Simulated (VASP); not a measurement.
Output of a VASP run:

OSZICAR:
```
       N       E                     dE             d eps       ncg     rms          rms(c)
DAV:   1     0.268906458349E+03    0.26891E+03   -0.15323E+04 13744   0.211E+03
DAV:   2     0.922114145075E+01   -0.25969E+03   -0.25099E+03 13714   0.420E+02
DAV:   3    -0.330907909830E+02   -0.42312E+02   -0.40300E+02 20622   0.175E+02
DAV:   4    -0.351366366424E+02   -0.20458E+01   -0.19840E+01 18226   0.378E+01
DAV:   5    -0.351835506653E+02   -0.46914E-01   -0.46732E-01 19362   0.517E+00    0.228E+01
DAV:   6    -0.314495420862E+02    0.37340E+01   -0.70259E+01 21492   0.114E+02    0.261E+01
DAV:   7    -0.299093343777E+02    0.15402E+01   -0.12619E+01 22020   0.758E+01    0.124E+01
DAV:   8    -0.299950575608E+02   -0.85723E-01   -0.14517E+00 14748   0.109E+01    0.752E+00
DAV:   9    -0.299600684944E+02    0.34989E-01   -0.42046E-01 23878   0.141E+01    0.199E+00
DAV:  10    -0.299450932928E+02    0.14975E-01   -0.14069E-01 19606   0.101E+01    0.351E-01
DAV:  11    -0.299465028294E+02   -0.14095E-02   -0.28025E-02 21192   0.170E+00    0.978E-02
DAV:  12    -0.299465508393E+02   -0.48010E-04   -0.56606E-04 18374   0.274E-01    0.662E-02
DAV:  13    -0.299465634283E+02   -0.12589E-04   -0.16982E-04 17326   0.294E-01    0.538E-02
DAV:  14    -0.299465492785E+02    0.14150E-04   -0.58603E-05 21098   0.202E-01    0.118E-02
DAV:  15    -0.299465500569E+02   -0.77841E-06   -0.74654E-06 18950   0.316E-02    0.868E-03
DAV:  16    -0.299465501410E+02   -0.84147E-07   -0.72365E-07 15074   0.149E-02
   1 F= -.29946550E+02 E0= -.29945346E+02  d E =-.299466E+02  mag=    -0.0000
```

OUTCAR:
```
------------------------ aborting loop because EDIFF is reached ----------------------------------------
  FORCE on cell =-STRESS in cart. coord.  units (eV):
  Direction    XX          YY          ZZ          XY          YZ          ZX
  --------------------------------------------------------------------------------------
  Total       -0.6793024     -0.6793024     -0.6793024     -0.1283517     -0.1283517     -0.1283517
  in kB      -27.6476481    -27.6476481    -27.6476481     -5.2239232     -5.2239232     -5.2239232
  external PRESSURE =     -27.6476481 kB  Pullay stress =       0.0000000 kB
  volume of cell :       39.37
      direct lattice vectors                 reciprocal lattice vectors
     4.531119435  2.498511318  2.498511318     0.362969918 -0.129008831 -0.129008831
     2.498511318  4.531119435  2.498511318    -0.129008831  0.362969918 -0.129008831
     2.498511318  2.498511318  4.531119435    -0.129008831 -0.129008831  0.362969918
 POSITION                                       TOTAL-FORCE (eV/Angst)
 -----------------------------------------------------------------------------------
      0.00000      0.00000      0.00000         0.000000     -0.000000     -0.000000
      4.76407      4.76407      4.76407        -0.000000      0.000000      0.000000
      2.38204      2.38204      2.38204        -0.000000     -0.000000     -0.000000
      7.14611      7.14611      7.14611         0.000000     -0.000000     -0.000000
 -----------------------------------------------------------------------------------
    total drift:                                0.000000     -0.000000     -0.000000
  FREE ENERGIE OF THE ION-ELECTRON SYSTEM (eV)
  ---------------------------------------------------
  free  energy   TOTEN  =       -29.9465501410 eV

  energy  without entropy=      -29.9429373467  energy(sigma->0) =      -29.94534588

 total charge

# of ion       s       p       d       tot
------------------------------------------
    1        0.293   0.362   6.122   6.777
    2        0.293   0.362   6.122   6.777
    3        1.561   3.417   0.000   4.977
    4        1.561   3.417   0.000   4.977
--------------------------------------------------
tot          3.708   7.557  12.244  23.510

 magnetization (x)

# of ion       s       p       d       tot
------------------------------------------
    1        0.002  -0.006   3.410   3.406
    2       -0.002   0.006  -3.410  -3.406
    3        0.000   0.000   0.000   0.000
    4        0.000   0.000   0.000   0.000
--------------------------------------------------
tot          0.000   0.000   0.000   0.000

 reached required accuracy - stopping structural energy minimisation
```
(Selected blocks of OUTCAR.)

### POSCAR
```
FeO
1
    4.5311194347     2.4985113183     2.4985113183
    2.4985113183     4.5311194347     2.4985113183
    2.4985113183     2.4985113183     4.5311194347
Fe O
2 2
Direct
  0.0000000000   0.0000000000   0.0000000000
  0.5000000000   0.5000000000   0.5000000000
  0.2500000000   0.2500000000   0.2500000000
  0.7500000000   0.7500000000   0.7500000000
```

Question: Reconstruct the remaining input files.

Answer: Several could match; the one computed here: the input of the run itself, PBE GGA, plane waves, VASP's PBE PAW potentials (set 64).

### INCAR
```
SYSTEM=FeO
PREC=Accurate; ENCUT=600; LREAL=.False.
LASPH=.True.
EDIFF=1E-7; NELM=100; ALGO=Normal
LMAXMIX=4
ISMEAR=1; SIGMA=0.1
GGA=PE
MAGMOM=3.4 -3.4 0.0 0.0
ISPIN=2
IBRION=2; NSW=30; ISIF=2
EDIFFG=-0.01
LWAVE=.False.; LCHARG=.False.; LORBIT=10
```

KPOINTS:
```
Automatic mesh
0
Gamma
12 12 12
0 0 0
```

POTCAR, in this order: Fe O (PBE.64 set). Program: vasp_std.

The compound is FeO in the rock salt, AFM-II order structure. This cell was strained or had an atom moved on purpose.
